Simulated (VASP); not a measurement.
Data:

```yaml
crystal:
  lattice:
    - [4.32959, 0.00000, 0.00000]
    - [0.00000, 3.06391, 0.00000]
    - [0.00000, 0.00000, 3.06391]
  atoms:
    - { symbol: Si, position: [0.00000, 0.00000, 0.00000] }
    - { symbol: Si, position: [0.50000, 0.50000, 0.50000] }
    - { symbol: C, position: [0.25000, 0.00000, 0.50000] }
    - { symbol: C, position: [0.75000, 0.50000, 0.00000] }
```

The numbers are results of LDA (Ceperley-Alder, Perdew-Zunger), VASP's LDA PAW potentials (set 64) (plane waves; VASP), not measurements. Numerical set-up: 520 eV cut-off, 5×7×7 Γ-centred mesh, Gaussian smearing of 0.050 eV, potentials Si C.

Q: Predict the energy per atom (σ→0), band gap (on the k-mesh).

A: 
The band gap (on the k-mesh) is 1.28 eV and the energy per atom (σ→0) is -8.321 eV/atom.

The compound is SiC in the zinc blende structure. Its gap is indirect, from Γ to X of the primitive cell's zone; in this four-atom cell that X point folds onto Γ. It was relaxed first. The start is the result of an earlier pass.
